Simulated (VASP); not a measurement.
These are PBE GGA, VASP's PBE PAW potentials (set 64) (plane waves; VASP 6.6.1) values and carry that method's errors.

Input for VASP

KPOINTS:
```
kpoints
0
G
  10 10 10
```

File POSCAR:
```
Sn
1
    0.0000000000     3.3428533852     3.3262222738
    3.3428533852     0.0000000000     3.3262222738
    3.3428533852     3.3428533852     0.0000000000
Sn
2
Direct
  0.0000000000   0.0000000000   0.0000000000
  0.2500000000   0.2500000000   0.2500000000
```

INCAR:
```
SYSTEM = Sn
PREC = Accurate
ENCUT = 480
EDIFF = 1E-7
NELM = 100
ALGO = Normal
LREAL = .FALSE.
LASPH = .TRUE.
ISMEAR = 1
SIGMA = 0.1
GGA = PE
LMAXMIX = 4
LWAVE = .FALSE.
LCHARG = .FALSE.
ISIF = 2
IBRION = 2
NSW = 30
EDIFFG = -0.01
```

POTCAR, in this order: Sn_d (PBE.64 set). Program: vasp_std.

Task: What will the output report for the number of irreducible k-points (NKPTS), number of bands (NBANDS), largest plane-wave count, number of space-group operations, FFT grid (NGX, NGY, NGZ)?

Result: 
```json
{
 "number of irreducible k-points (NKPTS)": "102",
 "number of bands (NBANDS)": "18",
 "largest_plane_wave_count": "1807",
 "number_of_space_group_operations": "16",
 "FFT grid (NGX, NGY, NGZ)": "36 × 36 × 36"
}
```

The compound is Sn in the diamond structure, grey tin, stable below 13 °C. This cell was strained or had an atom moved on purpose.
